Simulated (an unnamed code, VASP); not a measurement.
# MoS2 in two plane-wave programs, part 3 of 3

Wanted: the spread between two codes on one cell, functional and k mesh. The cell is taken from a series of runs on this material, whose earlier steps may have relaxed, scaled, displaced or heated it; both programs get it as it stands.

VASP 6.6.1 and the unnamed code.

So far: The starting structure; the unnamed code: zone-centre phonons, PBEsol, pair 1; VASP: zone-centre phonons, PBEsol, pair 1; Differences.

**5. The unnamed code: zone-centre phonons, PBEsol, pair 2**

Level of this step: the unnamed code beside VASP: Kohn-Sham DFT, plane waves, PBEsol (unnamed code).

Second derivatives magnify differences that forces hide, and they need a tight electronic threshold.

The cell is taken from a series of runs on this material, whose earlier steps may have relaxed, scaled, displaced or heated it; both programs get it as it stands.

The input, input.yaml:

```yaml
crystal:
  lattice:
    - [3.2365211767, 0.0, 0.0]
    - [-1.6182605884, 2.8029095589, 0.0]
    - [0.0, 0.0, 29.504]
  atoms:
    - { symbol: Mo, position: [0.0, 0.0, 0.3389370933] }
    - { symbol: S, position: [0.3333333333, 0.6666666667, 0.3910128549] }
    - { symbol: S, position: [0.6666666667, 0.3333333333, 0.2868613317] }
  periodic: [true, true, false]
kpoints:
  mp_grid: { grid: [15, 15, 1] }
hamiltonian:
  xc: pbesol
  pseudopotentials: { kind: paw, paw: { folder: soft_1 }, xc_functional: pbe }
scf:
  occupations: { method: methfessel_paxton, width: 0.2 }
output:
  eigenvalues: true
phonons:
  method: dfpt
```

Started as:

```console
> dft run input.yaml --threads 4 --pin off --max-ram 16384MiB --backend cpu --events-out ev --progress --plain --runs-dir out
```

Numbers of over 12 decimals in the logs are rounded to 6 here.

Output:

```text
[...]
Crystal: 3 atoms, lattice volume = 267.651 Å³
Basis set: ecut = 420 eV, 5343 PW (Γ), exchange–correlation on 48×48×400 points (8 copies of the dense FFT grid, shifted against one another)
Bands: 17, of which v1, the nominal top of the filled ones, is band 13 counted from 1 (12 counted from 0)
Symmetry: 12 space group operations
[...]
k-point 2: bands = [... 9 lower, -7.6824, -7.2962, -6.9023, -6.0486, -4.9389, -4.8437, -2.6075, -2.0192]
  k-point 63: bands = [... 9 lower, -9.2946, -9.0195, -7.9281, -5.4692, -4.8823, -3.7541, -2.9138, -1.1326]
[...]
ASR residual: 4.763e-5 → 0.000e0 eV/Å²; symmetrization residual: 1.938e-5 eV/Å²
[...]
ASR residual per site (eV/Å²): 4.76e-5 1.91e-5 2.16e-5
  Γ frequencies (cm⁻¹): 0.00 0.00 0.00 216.26 216.26 259.58 259.58 355.67 397.63
[...]
[key lines of the parts left out:]
SCF converged after 12 iterations
Free energy (F): -6669.254792 eV
Fermi energy:    -5.124743 eV
```

Run time: 58 s. Hardware: 4 threads of Arm Neoverse V2, shared host; peak memory 1.3 GiB.

**6. VASP: zone-centre phonons, PBEsol, pair 2**

The same cell, functional, mesh and smearing now go to VASP, with its own data sets.

The input, INCAR:

```
SYSTEM = MoS2
PREC = Accurate
ENCUT = 500
EDIFF = 1E-08
NELM = 120
ISMEAR = 1
SIGMA = 0.2
LREAL = .FALSE.
ALGO = Normal
GGA = PS
NBANDS = 19
LASPH = .TRUE.
LORBIT = 11
LWAVE = .FALSE.
LCHARG = .FALSE.
ISIF = 2
IBRION = 8
GGA_COMPAT = .FALSE.
NELMDL = -8
KPAR = 2
```

The input, POSCAR:

```
MoS2
1.0
    3.2365211767      0.0000000000      0.0000000000
   -1.6182605884      2.8029095589      0.0000000000
    0.0000000000      0.0000000000     29.5040000000
Mo S
1 2
Direct
    0.0000000000      0.0000000000      0.3389370933
    0.3333333333      0.6666666667      0.3910128549
    0.6666666667      0.3333333333      0.2868613317
```

The input, KPOINTS:

```
Automatic mesh
0
Gamma
15 15 1
0 0 0
```

The projector-augmented-wave data sets are Mo_sv and S (PBE family, release 64).

Started as:

```console
> mpirun -np 2 vasp_std
```

Output:

```text
[banner, memory and clock lines left out]
running    2 mpi-ranks, on    1 nodes
[...]
[... a notice as in an earlier step ...]

 LDA part: xc-table for (Slater+PW92), standard interpolation
 POSCAR, INCAR and KPOINTS ok, starting setup
[...]
entering main loop
       N       E                     dE             d eps       ncg     rms          rms(c)
DAV:   1     0.149594303819E+03    0.14959E+03   -0.12720E+04  1458   0.996E+02
DAV:   2    -0.104776724745E+02   -0.16007E+03   -0.15713E+03  1463   0.215E+02
DAV:   3    -0.239929213438E+02   -0.13515E+02   -0.13388E+02  1378   0.569E+01
DAV:   4    -0.241883431441E+02   -0.19542E+00   -0.19464E+00  1365   0.752E+00
[...]
DAV:  28    -0.225045243307E+02   -0.63524E-07    0.43197E-10   871   0.757E-05    0.862E-05
DAV:  29    -0.225045243795E+02   -0.48798E-07    0.55901E-10   721   0.614E-05    0.628E-05
DAV:  30    -0.225045243878E+02   -0.82905E-08    0.65470E-10   797   0.420E-05
   1 F= -.22504524E+02 E0= -.22505544E+02  d E =0.305966E-02
[...]
RMM:  11    -0.935945601632E-01   -0.36007E-07   -0.33189E-08  8393   0.964E-05    0.515E-06
RMM:  12    -0.935945818995E-01   -0.21736E-07    0.10576E-07  8146   0.795E-05    0.199E-06
RMM:  13    -0.935945816334E-01    0.26606E-09    0.99426E-08  7922   0.748E-05    0.925E-07
 first order change of Fermi-energy   0.44022E-03
 force on displaced ion       2 direction 1 :  -5.671  -0.020  -0.004
 Linear response progress:
  Degree of freedom:   4/  4
       N       E                     dE             d eps       ncg     rms          rms(c)
RMM:   1    -0.171093520685E+00   -0.17109E+00   -0.12267E-01  2547   0.185E+00
RMM:   2    -0.154061959312E+00    0.17032E-01   -0.15074E-02  1708   0.617E-01    0.332E-01
RMM:   3    -0.154285155245E+00   -0.22320E-03   -0.10100E-03  1638   0.177E-01    0.236E-01
RMM:   4    -0.154576247078E+00   -0.29109E-03   -0.58400E-04  1592   0.140E-01    0.754E-02
[...]
RMM:  15    -0.154454049091E+00    0.54259E-07    0.83098E-08  1934   0.120E-04    0.536E-06
RMM:  16    -0.154454044569E+00    0.45226E-08    0.11031E-07  1830   0.999E-05    0.323E-06
RMM:  17    -0.154454047962E+00   -0.33928E-08    0.59205E-08  1758   0.954E-05    0.868E-07
 first order change of Fermi-energy  -0.24172E+00
 force on displaced ion       2 direction 3 :  -0.000   0.000 -13.050
 Linear response finished
```

Hardware: 2 MPI ranks of AMD EPYC 9R14 (Zen 4), shared host.

OUTCAR, selected parts (step 6):

```text
  Total       -1.7139845     -1.7139845     -0.0047000      0.0000000      0.0000000     -0.0000000
  in kB      -10.2600397    -10.2600397     -0.0281345      0.0000000      0.0000000     -0.0000000
  external PRESSURE =      -6.8494046 kB  Pullay stress =       0.0000000 kB

 POSITION                                       TOTAL-FORCE (eV/Angst)
 -----------------------------------------------------------------------------------
      0.00000      0.00000     10.00000         0.000000      0.000000     -0.000000
     -0.00000      1.86861     11.53644        -0.000000     -0.000000      0.005826
      1.61826      0.93430      8.46356         0.000000      0.000000     -0.005826
 -----------------------------------------------------------------------------------
    total drift:                                0.000000     -0.000000      0.000013

[... 1 part as in an earlier step ...]

[... 1 further part left out ...]
```

**7. Side by side**

The two programs side by side:

```csv
quantity,unnamed code,VASP,difference
optical mode 1 to 2 (cm⁻¹),216.3,217.8,-0.70 %
optical mode 3 to 4 (cm⁻¹),259.6,260.5,-0.33 %
optical mode 5 (cm⁻¹),355.7,355.8,-0.03 %
optical mode 6 (cm⁻¹),397.6,397.8,-0.04 %
```

Modes are paired by rising frequency, not by their patterns, so a pair may set unlike modes beside each other; they are those without the splitting of longitudinal modes. Where the cell holds vacuum, a pressure given here is an average over it and none of the material.

**8. Outcome**

| Quantity | Value |
| --- | --- |
| r.m.s. difference of the optical zone-centre modes, each program's sorted by frequency (zone-centre phonons, PBEsol, pair 1) | 3.4 cm⁻¹ |
| difference in optical mode 1 to 2 (zone-centre phonons, PBEsol, pair 1) | -2.6 % |
| r.m.s. difference of the optical zone-centre modes, each program's sorted by frequency (zone-centre phonons, PBEsol, pair 2) | 1.0 cm⁻¹ |
| difference in optical mode 1 to 2 (zone-centre phonons, PBEsol, pair 2) | -0.7 % |

In words: The r.m.s. difference of the optical zone-centre modes, each program's sorted by frequency is 3.4 cm⁻¹ (zone-centre phonons, PBEsol, pair 1). Among the rows given in per cent, the largest difference of the zone-centre phonons, PBEsol, pair 1 pair is in optical mode 1 to 2, -2.6 %. Among the rows given in per cent, the largest difference of the zone-centre phonons, PBEsol, pair 2 pair is in optical mode 1 to 2, -0.7 %. Such differences can come from data sets, numerical settings and the points named under the comparisons, not from the functional's error against experiment.

[Lines on the potential files, build, host, timing and source positions are cut from VASP's logs without a mark.]

[Logs are printed without paths, hosts, clocks, repeated set-up lines and the standing remarks that a program may print on its own settings, such as how far it seeks lower states.]

[Hosts, paths, dates, database ids (printed as entryN), source tags and the programs' standing remarks are cut or masked in the printed files.]

[VASP runs that did not converge can be left out without a line of their own.]
